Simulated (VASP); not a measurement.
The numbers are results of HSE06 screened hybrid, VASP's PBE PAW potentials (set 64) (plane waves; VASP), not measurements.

Input for VASP

**INCAR**
```
SYSTEM=OSi64
PREC=Normal; ENCUT=400; LREAL=Auto
LASPH=.True.; ISYM=0; NELECT=263.0
EDIFF=1E-5; NELM=50; NELMIN=4
ALGO=Normal
ISMEAR=0; SIGMA=0.05
GGA=PE; LHFCALC=.True.; AEXX=0.25
HFSCREEN=0.2; PRECFOCK=Fast
ISPIN=2; MAGMOM=65*0.0154; NUPDOWN=1
ISIF=0
LWAVE=.False.; LCHARG=.False.; LORBIT=10
```

### POSCAR
```
OSi64
21.8741490
  0.5000000092   0.0000000000   0.0000000000
  0.0000000000   0.5000000092   0.0000000000
  0.0000000000   0.0000000000   0.5000000092
Si O
64 1
Direct
  0.4999241924   0.9969712014   0.9988089851
  0.6261389917   0.1234999975   0.1216317767
  0.7531250380   0.2491961983   0.9988776353
  0.8744371532   0.3749567831   0.1244529574
  0.7498724306   0.0000939341   0.2491608716
  0.8744143642   0.1235396085   0.3753233402
  0.0002113930   0.9994645382   0.9991280438
  0.1241702664   0.1250207709   0.1259211555
  0.2500226389   0.2501242833   0.0017283307
  0.3750036151   0.3751318221   0.1272046128
  0.4998404017   0.4997931042   0.0014337423
  0.6246959811   0.6254953477   0.1261403426
  0.7499038218   0.7493394202   0.9992739956
  0.8749605819   0.8744340643   0.1252198760
  0.2493384259   0.9990292618   0.2499631942
  0.3771616497   0.1209284135   0.3731469977
  0.5024687195   0.2476902250   0.2480995186
  0.6295153688   0.3728275856   0.3731741014
  0.7513631152   0.5002509690   0.2496127748
  0.8754599609   0.6256449406   0.3748906233
  0.5002900487   0.9988911114   0.5005159798
  0.6242770120   0.1253522461   0.6257657241
  0.7511015784   0.2491782341   0.5005173266
  0.8748530822   0.3744291261   0.6261968066
  0.7501763970   0.9989132870   0.7488129859
  0.8772337160   0.1244728521   0.8725833745
  0.9975564771   0.4995520086   0.9988704672
  0.1247898881   0.6246849967   0.1218599685
  0.2495688146   0.7524383640   0.9991181233
  0.3742521096   0.8758621220   0.1245694379
  0.9968873611   0.2494401945   0.2494452533
  0.1188856099   0.3762439112   0.3720807309
  0.2489725516   0.5014071231   0.2502873130
  0.3740311587   0.6317738648   0.3720215185
  0.5005010009   0.7537243791   0.2491861880
  0.6262923916   0.8758582026   0.3753855231
  0.0021962540   0.0017112231   0.4990081863
  0.1330090401   0.1325742626   0.6151025514
  0.2732877397   0.2742639554   0.4840233240
  0.3768201651   0.3737896901   0.6499763043
  0.4765950176   0.4776279940   0.4839320822
  0.6172207549   0.6168388894   0.6155845618
  0.7478051355   0.7474708821   0.4987378824
  0.8751182179   0.8742787429   0.6233046639
  0.2488666043   0.0039466269   0.7463810943
  0.3735769169   0.1218474095   0.8783352476
  0.5037216126   0.2459801936   0.7604022973
  0.6280257495   0.3755373885   0.8786405796
  0.7458359904   0.5000666243   0.7464700027
  0.8729805794   0.6238378398   0.8729341350
  0.0007394456   0.7488886754   0.2484466818
  0.1239307461   0.8744613270   0.3748144263
  0.9984784735   0.4997387074   0.5002390443
  0.1262781409   0.6234099391   0.6246904695
  0.2498571270   0.7515825197   0.5002272594
  0.3748015802   0.8752496905   0.6262802993
  0.0039345978   0.2483363356   0.7459245805
  0.1223272275   0.3733133508   0.8773871945
  0.2475011956   0.5021791239   0.7583738393
  0.3757736760   0.6274003960   0.8778346423
  0.5005357384   0.7457848300   0.7461258245
  0.6245032894   0.8722553585   0.8729392722
  0.9998880974   0.7491394579   0.7485004081
  0.1253027080   0.8763585896   0.8725243404
  0.3683738711   0.3824524837   0.4081722082
```

File KPOINTS:
```
Automatic mesh
0
Gamma
1 1 1
0 0 0
```

POTCAR, in this order: Si O (PBE.64 set). Program: vasp_gam. Read from the step before: WAVECAR.

Output

### OSZICAR
```
       N       E                     dE             d eps       ncg     rms          rms(c)
DAV:   1    -0.397853764649E+03   -0.39785E+03   -0.12782E+01   660   0.817E+00    0.192E+01
DAV:   2    -0.397989221140E+03   -0.13546E+00   -0.64097E-01   712   0.156E+00    0.127E+01
DAV:   3    -0.397964085516E+03    0.25136E-01   -0.40438E-02   926   0.620E-01    0.763E+00
DAV:   4    -0.397962103362E+03    0.19822E-02   -0.67842E-02   686   0.445E-01    0.444E+00
DAV:   5    -0.397959508248E+03    0.25951E-02   -0.39914E-03   734   0.166E-01    0.258E+00
DAV:   6    -0.397958377312E+03    0.11309E-02   -0.67664E-03   806   0.171E-01    0.145E+00
DAV:   7    -0.397958416985E+03   -0.39673E-04   -0.18317E-03   702   0.706E-02    0.837E-01
DAV:   8    -0.397958203518E+03    0.21347E-03   -0.32946E-04   982   0.554E-02    0.482E-01
DAV:   9    -0.397958232482E+03   -0.28963E-04   -0.53655E-04   694   0.364E-02    0.261E-01
DAV:  10    -0.397958217932E+03    0.14550E-04   -0.18635E-05   576   0.160E-02    0.151E-01
DAV:  11    -0.397958219121E+03   -0.11895E-05   -0.68471E-05   606   0.159E-02
   1 F= -.39795822E+03 E0= -.39795822E+03  d E =-.311730E-13  mag=     1.0000
```

File OUTCAR:
```
------------------------ aborting loop because EDIFF is reached ----------------------------------------
  volume of cell :     1308.29
      direct lattice vectors                 reciprocal lattice vectors
    10.937074700  0.000000000  0.000000000     0.091432127  0.000000000  0.000000000
     0.000000000 10.937074700  0.000000000     0.000000000  0.091432127  0.000000000
     0.000000000  0.000000000 10.937074700     0.000000000  0.000000000  0.091432127
 POSITION                                       TOTAL-FORCE (eV/Angst)
 -----------------------------------------------------------------------------------
      5.46771     10.90395     10.92405         0.016262      0.009127      0.026911
      6.84813      1.35073      1.33030        -0.007029      0.015431     -0.002466
      8.23698      2.72548     10.92480        -0.009929     -0.006672      0.019721
      9.56378      4.10093      1.36115         0.004383     -0.007694     -0.003727
      8.20141      0.00103      2.72509         0.011358     -0.012532      0.003433
      9.56354      1.35116      4.10494        -0.001312      0.018175     -0.031399
      0.00231     10.93122     10.92754         0.001555      0.004848      0.023669
      1.35806      1.36736      1.37721         0.006665      0.002838     -0.012116
      2.73452      2.73563      0.01890         0.002659     -0.004848      0.006084
      4.10144      4.10284      1.39125        -0.002976     -0.007683     -0.028458
      5.46679      5.46627      0.01568        -0.002359      0.000134      0.025397
      6.83235      6.84109      1.37961        -0.001302     -0.003156     -0.011123
      8.20175      8.19558     10.92913        -0.003246     -0.004667      0.016196
      9.56951      9.56375      1.36954         0.011529      0.005050     -0.032502
      2.72703     10.92646      2.73387         0.002848     -0.015880      0.018025
      4.12505      1.32260      4.08114         0.001455      0.024179     -0.016623
      5.49554      2.70901      2.71348        -0.021129      0.016861      0.033153
      6.88506      4.07764      4.08143        -0.028192     -0.006681     -0.012927
      8.21771      5.47128      2.73003         0.008827     -0.005601      0.025575
      9.57497      6.84273      4.10021        -0.000631     -0.011706     -0.033941
      5.47171     10.92495      5.47418        -0.002177     -0.005688      0.014557
      6.82776      1.37099      6.84405         0.008020     -0.005786     -0.010075
      8.21485      2.72528      5.47420         0.007856      0.003282      0.012697
      9.56833      4.09516      6.84876        -0.007642      0.007157     -0.028030
      8.20474     10.92519      8.18982         0.003573      0.003313      0.018653
      9.59437      1.36137      9.54351        -0.003420     -0.003058     -0.016572
     10.91035      5.46364     10.92472         0.003351      0.012559      0.015012
      1.36484      6.83223      1.33279         0.017147     -0.001295      0.006655
      2.72955      8.22947     10.92743        -0.001042     -0.006709      0.011834
      4.09322      9.57937      1.36243         0.014532     -0.013761     -0.006610
     10.90303      2.72815      2.72820        -0.010554     -0.002732      0.015883
      1.30026      4.11501      4.06947         0.030375      0.002521     -0.011163
      2.72303      5.48393      2.73741         0.007988     -0.012575      0.030798
      4.09081      6.90976      4.06883        -0.017383     -0.037470     -0.004158
      5.47402      8.24354      2.72537        -0.006238     -0.008746      0.021432
      6.84981      9.57933      4.10562        -0.025686     -0.006922     -0.036282
      0.02402      0.01872      5.45769        -0.003783     -0.000883     -0.039174
      1.45473      1.44997      6.72742        -0.089215     -0.089362      0.158861
      2.98897      2.99965      5.29380         0.314214      0.359760     -0.311564
      4.12131      4.08817      7.10884        -0.008304     -0.002718     -0.049760
      5.21256      5.22385      5.29280        -0.373764     -0.337898     -0.310007
      6.75059      6.74641      6.73269         0.089244      0.094719      0.152851
      8.17880      8.17514      5.45473        -0.000713     -0.003407     -0.025005
      9.57123      9.56205      6.81713         0.000937     -0.006303      0.039167
      2.72187      0.04316      8.16323         0.034168     -0.038732      0.022459
      4.08584      1.33265      9.60642         0.008424      0.031706     -0.015660
      5.50924      2.69030      8.31658        -0.004015      0.006389      0.020956
      6.86876      4.10728      9.60976        -0.030236      0.001081     -0.030029
      8.15726      5.46927      8.16420         0.038834     -0.012212      0.020407
      9.54785      6.82296      9.54735         0.002406      0.021609     -0.033179
      0.00809      8.19065      2.71728        -0.015232      0.015671      0.011028
      1.35544      9.56405      4.09937         0.011626     -0.006097     -0.030927
     10.92043      5.46568      5.47115        -0.003293     -0.002492      0.012641
      1.38111      6.81828      6.83229        -0.009916      0.007586     -0.008393
      2.73271      8.22011      5.47102         0.002669      0.003039      0.011128
      4.09923      9.57267      6.84967         0.004981     -0.006749     -0.029544
      0.04303      2.71607      8.15823        -0.033717      0.034210      0.022738
      1.33790      4.08296      9.59605         0.028925      0.009599     -0.013171
      2.70694      5.49237      8.29439         0.001714     -0.003763      0.034666
      4.10986      6.86192      9.60094         0.003654     -0.016935     -0.021833
      5.47440      8.15670      8.16043        -0.013213      0.027032      0.019472
      6.83024      9.53992      9.54740         0.010128      0.004255     -0.027458
     10.93585      8.19339      8.18640         0.015200      0.005800      0.016957
      1.37045      9.58480      9.54286        -0.015064      0.005379     -0.019764
      4.02893      4.18291      4.46421         0.025202     -0.033898      0.374624
 -----------------------------------------------------------------------------------
    total drift:                               -0.017803     -0.008885      0.021728
  FREE ENERGIE OF THE ION-ELECTRON SYSTEM (eV)
  ---------------------------------------------------
  free  energy   TOTEN  =      -397.9582191213 eV

  energy  without entropy=     -397.9582191213  energy(sigma->0) =     -397.95821912

  exchange ACFDT corr.  =         0.00000000  see jH, gK, PRB 81, 115126

 total charge

# of ion       s       p       d       tot
------------------------------------------
    1        0.749   0.974   0.000   1.723
    2        0.750   0.971   0.000   1.721
    3        0.749   0.974   0.000   1.723
    4        0.749   0.976   0.000   1.726
    5        0.748   0.971   0.000   1.719
    6        0.749   0.972   0.000   1.722
    7        0.749   0.965   0.000   1.714
    8        0.749   0.965   0.000   1.714
    9        0.750   0.966   0.000   1.716
   10        0.754   0.958   0.000   1.712
   11        0.750   0.966   0.000   1.716
   12        0.749   0.965   0.000   1.713
   13        0.749   0.966   0.000   1.715
   14        0.749   0.965   0.000   1.714
   15        0.750   0.972   0.000   1.722
   16        0.761   0.969   0.000   1.729
   17        0.755   0.945   0.000   1.700
   18        0.761   0.968   0.000   1.729
   19        0.750   0.972   0.000   1.722
   20        0.750   0.970   0.000   1.720
   21        0.749   0.970   0.000   1.720
   22        0.749   0.963   0.000   1.712
   23        0.749   0.970   0.000   1.720
...
```
(Selected blocks of OUTCAR.)

The cell is charged, with a uniform compensating background. The supercell is sampled at Γ alone, which is coarse: total energies, pressure and levels can be off, energies of defects by several tenths of an eV.

The cell is a supercell with a defect, built from Si (diamond): O_i, charge -1. The oxygen bridges two silicon atoms that are second neighbours (Si–O 1.78 Å). This is not the bond-centred site, where interstitial oxygen in silicon normally sits, so the energy is not that of the stable defect. The cell's shape comes from a PBE relaxation. The atoms are held fixed in this HSE06 run, and forces of up to 0.59 eV/Å remain.
